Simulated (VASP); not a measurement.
All values below come from vdW-DF-cx, VASP's PBE PAW potentials (set 64) (plane waves; VASP).

The input files of a VASP run:

KPOINTS:
```
k-points along high-symmetry lines
15
Line-mode
Reciprocal
  0.000000   0.000000   0.000000 ! GAMMA
  0.000000   0.500000   0.000000 ! X

  0.000000   0.500000   0.000000 ! X
  0.500000   0.500000   0.000000 ! M

  0.500000   0.500000   0.000000 ! M
  0.000000   0.000000   0.000000 ! GAMMA

  0.000000   0.000000   0.000000 ! GAMMA
  0.500000   0.500000   0.500000 ! R

  0.500000   0.500000   0.500000 ! R
  0.000000   0.500000   0.000000 ! X

  0.500000   0.500000   0.500000 ! R
  0.500000   0.500000   0.000000 ! M
```

File POSCAR:
```
Ni3Si
3.4725250
  0.9999999905   0.0000000000   0.0000000000
  0.0000000000   0.9999999905   0.0000000000
  0.0000000000   0.0000000000   0.9999999905
Si Ni
1 3
direct
  0.0000000000   0.0000000000   0.0000000000
  0.0000000000   0.5000000000   0.5000000000
  0.5000000000   0.0000000000   0.5000000000
  0.5000000000   0.5000000000   0.0000000000
```

### INCAR
```
# general
SYSTEM   = Ni3Si
PREC     = Accurate
ENCUT    = 520   # plane-wave cut-off (eV)
LREAL    = F   # projection in real space or not
LASPH    = T   # aspherical one-centre terms
ICHARG   = 11   # fixed density

# electronic loop
EDIFF    = 1E-7   # SCF stop (eV)
NELM     = 100
ALGO     = Normal   # blocked Davidson
LMAXMIX  = 4

# smearing
ISMEAR   = 0   # Gaussian
SIGMA    = 0.05

# functional
GGA      = CX
LUSE_VDW = T
AGGAC    = 0.0

# output
LWAVE    = F
LCHARG   = F
LORBIT   = 11   # lm-projected
```

POTCAR, in this order: Si Ni (PBE.64 set). Program: vasp_std. Read from the step before: CHGCAR.

Output of the run:

### OUTCAR
```
 ion  position               nearest neighbor table
   1  0.000  0.000  0.000-   2 2.46   3 2.46   4 2.46   2 2.46   3 2.46   2 2.46   4 2.46   2 2.46
                             3 2.46   4 2.46   3 2.46   4 2.46
   2  0.000  0.500  0.500-   1 2.46   3 2.46   4 2.46   1 2.46   4 2.46   1 2.46   3 2.46   1 2.46
                             3 2.46   4 2.46   4 2.46   3 2.46
   3  0.500  0.000  0.500-   1 2.46   2 2.46   4 2.46   1 2.46   4 2.46   2 2.46   4 2.46   4 2.46
                             1 2.46   2 2.46   1 2.46   2 2.46
   4  0.500  0.500  0.000-   1 2.46   2 2.46   3 2.46   2 2.46   3 2.46   1 2.46   3 2.46   3 2.46
                             1 2.46   2 2.46   2 2.46   1 2.46
  LATTYP: Found a simple cubic cell.
 ALAT       =     3.4725249670
 Subroutine PRICEL returns:
 Original cell was already a primitive cell.
 Subroutine GETGRP returns: Found 48 space group operations
The static configuration has the point symmetry O_h .
The dynamic configuration has the point symmetry O_h .
 Subroutine INISYM returns: Found 48 space group operations
   k-points           NKPTS =     90   k-points in BZ     NKDIM =     90   number of bands    NBANDS=     21
   number of dos      NEDOS =    301   number of ions     NIONS =      4
   total plane-waves  NPLWV =  21952
   dimension x,y,z NGX =    28 NGY =   28 NGZ =   28
   dimension x,y,z NGXF=    56 NGYF=   56 NGZF=   56
   ions per type =               1   3
   PREC   = accura    normal or accurate (medium, high low for compatibility)
   ISTART =      0    job   : 0-new  1-cont  2-samecut
   ICHARG =     11    charge: 1-file 2-atom 10-const
   ISPIN  =      1    spin polarized calculation?
   LNONCOLLINEAR =      F non collinear calculations
   LSORBIT =      F    spin-orbit coupling
   INIWAV =      1    electr: 0-lowe 1-rand  2-diag
   ENCUT  =  520.0 eV  38.22 Ry    6.18 a.u.   6.46  6.46  6.46*2*pi/ulx,y,z
   NELM   =    100;   NELMIN=  2; NELMDL= -5     # of ELM steps
   EDIFF  = 0.1E-06   stopping-criterion for ELM
   LREAL  =      F    real-space projection
   NLSPLINE    = F    spline interpolate recip. space projectors
   LMAXMIX     =    4 max onsite mixed and CHGCAR
   VOSKOWN=      0    Vosko Wilk Nusair interpolation
   EDIFFG = 0.1E-05   stopping-criterion for IOM
   NSW    =      0    number of steps for IOM
   NBLOCK =      1;   KBLOCK =      1    inner block; outer block
...
```

**OSZICAR**
```
       N       E                     dE             d eps       ncg     rms          rms(c)
DAV:   1     0.201099460389E+03    0.20110E+03   -0.16258E+04  3804   0.223E+03
DAV:   2    -0.501578595496E+01   -0.20612E+03   -0.19955E+03  3780   0.369E+02
DAV:   3    -0.142551605491E+02   -0.92394E+01   -0.88437E+01  4040   0.104E+02
DAV:   4    -0.144404909336E+02   -0.18533E+00   -0.18480E+00  4387   0.128E+01
DAV:   5    -0.144472228880E+02   -0.67320E-02   -0.67310E-02  4717   0.227E+00
DAV:   6    -0.144475401621E+02   -0.31727E-03   -0.31727E-03  5211   0.433E-01
DAV:   7    -0.144475481877E+02   -0.80255E-05   -0.80251E-05  4931   0.546E-02
DAV:   8    -0.144475483836E+02   -0.19592E-06   -0.19696E-06  3472   0.584E-03
DAV:   9    -0.144475483860E+02   -0.23711E-08   -0.18808E-08  2790   0.138E-03
   1 F= -.14447548E+02 E0= -.14444857E+02  d E =-.538270E-02
```

OUTCAR:
```
 val. band max:       10.9337735410   @ k =   0.1071   0.1071   0.0000

 cond. band min:      10.9505039559   @ k =   0.0714   0.5000   0.0000



 k-point     1 :       0.0000    0.0000    0.0000
  band No.  band energies     occupation
      1      -1.1633      2.00000
      2       5.9175      2.00000
      3       6.7421      2.00000
      4       6.7421      2.00000
      5       7.2771      2.00000
      6       7.2771      2.00000
      7       7.2771      2.00000
      8       9.3461      2.00000
      9       9.3461      2.00000
     10       9.3461      2.00000
     11      10.0622      2.00000
     12      10.0622      2.00000
     13      10.0622      2.00000
     14      10.3222      2.00000
     15      10.3222      2.00000
     16      10.6552      2.00000
     17      11.0038      0.06935
     18      11.0038      0.06935
     19      11.0038      0.06935
     20      16.0962      0.00000
     21      17.4427      0.00000

 k-point     2 :       0.0000    0.0357    0.0000
  band No.  band energies     occupation
      1      -1.1479      2.00000
      2       5.9222      2.00000
      3       6.7208      2.00000
      4       6.7532      2.00000
      5       7.2761      2.00000
      6       7.2761      2.00000
      7       7.2817      2.00000
      8       9.3076      2.00000
      9       9.3076      2.00000
     10       9.3410      2.00000
     11       9.9987      2.00000
     12      10.0854      2.00000
     13      10.0854      2.00000
     14      10.3226      2.00000
     15      10.3343      2.00000
     16      10.6488      2.00000
     17      11.0038      0.06928
     18      11.0324      0.00866
     19      11.0324      0.00866
     20      16.1393      0.00000
     21      17.4396      0.00000

 k-point     3 :       0.0000    0.0714    0.0000
  band No.  band energies     occupation
      1      -1.1019      2.00000
      2       5.9338      2.00000
      3       6.6572      2.00000
      4       6.7861      2.00000
...
```

The density is held fixed in this step, so its total energy and stress have no physical meaning.

The compound is Ni3Si in the L1_2 structure. It was relaxed first. The run is not spin-polarised, so no magnetic state was tried. It gives a metal: the small distance between the printed "val. band max" and "cond. band min" comes from the finite spacing of the k-points and is no band gap.
